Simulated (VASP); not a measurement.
All values below come from PBE GGA with D4 dispersion, VASP's PBE PAW potentials (set 64) (plane waves; VASP).

Input for VASP

**KPOINTS**
```
Automatic
0
G
11 11 11
0 0 0
```

### POSCAR
```
InSb
1
   -0.0000000000     3.2685318285     3.2685318285
    3.2685318285    -0.0000000000     3.2685318285
    3.2685318285     3.2685318285     0.0000000000
In Sb
1 1
Direct
  0.0000000000   0.0000000000   0.0000000000
  0.2500000000   0.2500000000   0.2500000000
```

**INCAR**
```
SYSTEM = InSb
PREC = Accurate
ENCUT = 520
EDIFF = 1E-7
NELM = 100
ALGO = Normal
LREAL = .FALSE.
LASPH = .TRUE.
ISMEAR = -5
GGA = PE
IVDW = 13
LMAXMIX = 4
LWAVE = .FALSE.
LCHARG = .TRUE.
LORBIT = 11
NEDOS = 601
ISIF = 2
```

POTCAR, in this order: In_d Sb (PBE.64 set). Program: vasp_std.

What VASP printed:

File OUTCAR:
```
 ion  position               nearest neighbor table
   1  0.000  0.000  0.000-   2 2.83   2 2.83   2 2.83   2 2.83
   2  0.250  0.250  0.250-   1 2.83   1 2.83   1 2.83   1 2.83
  LATTYP: Found a face centered cubic cell.
 ALAT       =     6.5370636570
 Subroutine PRICEL returns:
 Original cell was already a primitive cell.
 Subroutine GETGRP returns: Found 24 space group operations
The static configuration has the point symmetry T_d .
The dynamic configuration has the point symmetry T_d .
 Subroutine INISYM returns: Found 24 space group operations
 Subroutine IBZKPT returns following result:
 Found     56 irreducible k-points:

 Following reciprocal coordinates:
            Coordinates               Weight
  0.000000  0.000000  0.000000      1.000000
  0.090909  0.000000  0.000000      8.000000
  0.181818  0.000000  0.000000      8.000000
  0.272727  0.000000  0.000000      8.000000
  0.363636  0.000000  0.000000      8.000000
  0.454545  0.000000  0.000000      8.000000
  0.090909  0.090909  0.000000      6.000000
  0.181818  0.090909  0.000000     24.000000
  0.272727  0.090909  0.000000     24.000000
  0.363636  0.090909  0.000000     24.000000
  0.454545  0.090909  0.000000     24.000000
 -0.454545  0.090909  0.000000     24.000000
 -0.363636  0.090909  0.000000     24.000000
 -0.272727  0.090909  0.000000     24.000000
 -0.181818  0.090909  0.000000     24.000000
 -0.090909  0.090909  0.000000     12.000000
  0.181818  0.181818  0.000000      6.000000
  0.272727  0.181818  0.000000     24.000000
  0.363636  0.181818  0.000000     24.000000
  0.454545  0.181818  0.000000     24.000000
 -0.454545  0.181818  0.000000     24.000000
 -0.363636  0.181818  0.000000     24.000000
 -0.272727  0.181818  0.000000     24.000000
 -0.181818  0.181818  0.000000     12.000000
...
```

File OSZICAR:
```
       N       E                     dE             d eps       ncg     rms          rms(c)
DAV:   1     0.111366243423E+03    0.11137E+03   -0.80894E+03  1456   0.136E+03
DAV:   2     0.580104381724E+00   -0.11079E+03   -0.10860E+03  1541   0.307E+02
DAV:   3    -0.682685252242E+01   -0.74070E+01   -0.73571E+01  1901   0.861E+01
DAV:   4    -0.702924850715E+01   -0.20240E+00   -0.20232E+00  1721   0.169E+01
DAV:   5    -0.703990588478E+01   -0.10657E-01   -0.10657E-01  2112   0.319E+00    0.401E+00
DAV:   6    -0.694585176930E+01    0.94054E-01   -0.17711E-01  1983   0.712E+00    0.232E+00
DAV:   7    -0.693349715209E+01    0.12355E-01   -0.73913E-02  1898   0.293E+00    0.627E-01
DAV:   8    -0.693452489994E+01   -0.10277E-02   -0.79515E-03  1868   0.122E+00    0.250E-01
DAV:   9    -0.693511726301E+01   -0.59236E-03   -0.86471E-04  1656   0.301E-01    0.787E-02
DAV:  10    -0.693520388023E+01   -0.86617E-04   -0.69615E-05  1796   0.641E-02    0.328E-02
DAV:  11    -0.693524668229E+01   -0.42802E-04   -0.75212E-05  1566   0.648E-02    0.187E-02
DAV:  12    -0.693524744942E+01   -0.76712E-06   -0.11079E-06  1761   0.834E-03    0.527E-03
DAV:  13    -0.693524806589E+01   -0.61648E-06   -0.18745E-06  1556   0.110E-02    0.325E-03
DAV:  14    -0.693524797121E+01    0.94682E-07   -0.41434E-08  1368   0.145E-03
   1 F= -.76331777E+01 E0= -.76331777E+01  d E =0.000000E+00
```

### OUTCAR
```
------------------------ aborting loop because EDIFF is reached ----------------------------------------
  Edisp (eV):   -0.69793
  FORCE on cell =-STRESS in cart. coord.  units (eV):
  Direction    XX          YY          ZZ          XY          YZ          ZX
  --------------------------------------------------------------------------------------
  Total       0.00926     0.00926     0.00926     0.00000     0.00000     0.00000
  in kB       0.21252     0.21252     0.21252     0.00000     0.00000     0.00000
  external pressure =        0.21 kB  Pullay stress =        0.00 kB
  volume of cell :       69.84
      direct lattice vectors                 reciprocal lattice vectors
     0.000000000  3.268531829  3.268531829    -0.152973881  0.152973881  0.152973881
     3.268531829  0.000000000  3.268531829     0.152973881 -0.152973881  0.152973881
     3.268531829  3.268531829  0.000000000     0.152973881  0.152973881 -0.152973881
  FREE ENERGIE OF THE ION-ELECTRON SYSTEM (eV)
  ---------------------------------------------------
  free  energy   TOTEN  =        -7.6331777096 eV

  energy  without entropy=       -7.6331777096  energy(sigma->0) =       -7.63317771

 total charge

# of ion       s       p       d       tot
------------------------------------------
    1        0.873   0.692   9.863  11.428
    2        1.138   1.322   0.019   2.479
--------------------------------------------------
tot          2.011   2.014   9.882  13.907
```
(Selected blocks of OUTCAR.)

File OUTCAR:
```
 val. band max:        4.8257712404   @ k =   0.0000   0.0000   0.0000

 cond. band min:       4.8257714588   @ k =   0.0000   0.0000   0.0000


 Fermi energy:         4.8261639232

 k-point     1 :       0.0000    0.0000    0.0000
  band No.  band energies     occupation
      1      -9.7241      2.00000
      2      -9.7241      2.00000
      3      -9.7241      2.00000
      4      -9.6462      2.00000
      5      -9.6462      2.00000
      6      -5.7247      2.00000
      7       4.4837      2.00000
      8       4.8258      2.00000
      9       4.8258      2.00000
     10       4.8258      0.00000
     11       7.7894      0.00000
     12       7.7894      0.00000
     13       7.7894      0.00000

 k-point     2 :       0.0909    0.0000    0.0000
  band No.  band energies     occupation
      1      -9.7275      2.00000
      2      -9.7225      2.00000
      3      -9.7225      2.00000
      4      -9.6463      2.00000
      5      -9.6463      2.00000
      6      -5.6522      2.00000
      7       3.4259      2.00000
      8       4.7138      2.00000
      9       4.7138      2.00000
     10       5.5300     -0.00000
     11       7.9428      0.00000
     12       7.9468      0.00000
     13       7.9468      0.00000

 k-point     3 :       0.1818    0.0000    0.0000
  band No.  band energies     occupation
      1      -9.7367      2.00000
      2      -9.7184      2.00000
      3      -9.7184      2.00000
      4      -9.6465      2.00000
      5      -9.6465      2.00000
      6      -5.4418      2.00000
      7       2.1550      2.00000
      8       4.4596      2.00000
      9       4.4596      2.00000
     10       5.7334      0.00000
     11       8.2861      0.00000
     12       8.2861      0.00000
     13       8.6530      0.00000

 k-point     4 :       0.2727    0.0000    0.0000
  band No.  band energies     occupation
      1      -9.7484      2.00000
      2      -9.7135      2.00000
      3      -9.7135      2.00000
...
```

InSb is a semiconductor in reality, but PBE closes its gap: here the filled and empty bands touch at Γ. Unless said otherwise, spin-orbit coupling is left out, though it shifts the bands of the heavy elements here.

The compound is InSb in the zinc blende structure. It was relaxed first.
